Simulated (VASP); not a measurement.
Given:

```xyz
16
Lattice="5.7074 0.0000 0.0000 2.8537 4.9428 0.0000 0.0000 0.0000 20.9410" Properties=species:S:1:pos:R:3 pbc="T T T"
Al     0.0000     0.0000     6.8803
Al     2.8537     0.0000     6.8803
Al     1.4269     2.4714     6.8803
Al     4.2806     2.4714     6.8803
Al     1.4269     0.8238     9.2802
Al     4.2806     0.8238     9.2802
Al     2.8537     3.2952     9.2802
Al     5.7074     3.2952     9.2802
Al     5.7074     1.6476    11.6608
Al     2.8537     1.6476    11.6608
Al     7.1343     4.1190    11.6608
Al     4.2806     4.1190    11.6608
Al     0.0000     0.0000    14.0607
Al     2.8537     0.0000    14.0607
Al     1.4269     2.4714    14.0607
Al     4.2806     2.4714    14.0607
```

These are PBE GGA, VASP's PBE PAW potentials (set 64) (plane waves; VASP) values and carry that method's errors. Settings: PREC = Normal, 400 eV cut-off, 5×5×1 Γ-centred mesh, first-order Methfessel-Paxton smearing of 0.10 eV, potentials Al.

### Question
Predict the energy per atom (σ→0), band gap (on the k-mesh) with the smallest direct gap where there is one.

### Answer

| Quantity | Value |
|---|---|
| band gap (on the k-mesh) | none (metal, semimetal or under 0.01 eV) |
| energy per atom (σ→0) | -3.569 eV/atom |

Total energies compare only between runs with the same potentials, cut-off and functional.

The cell is a thin slab with vacuum, built from Al (fcc): (111) face.
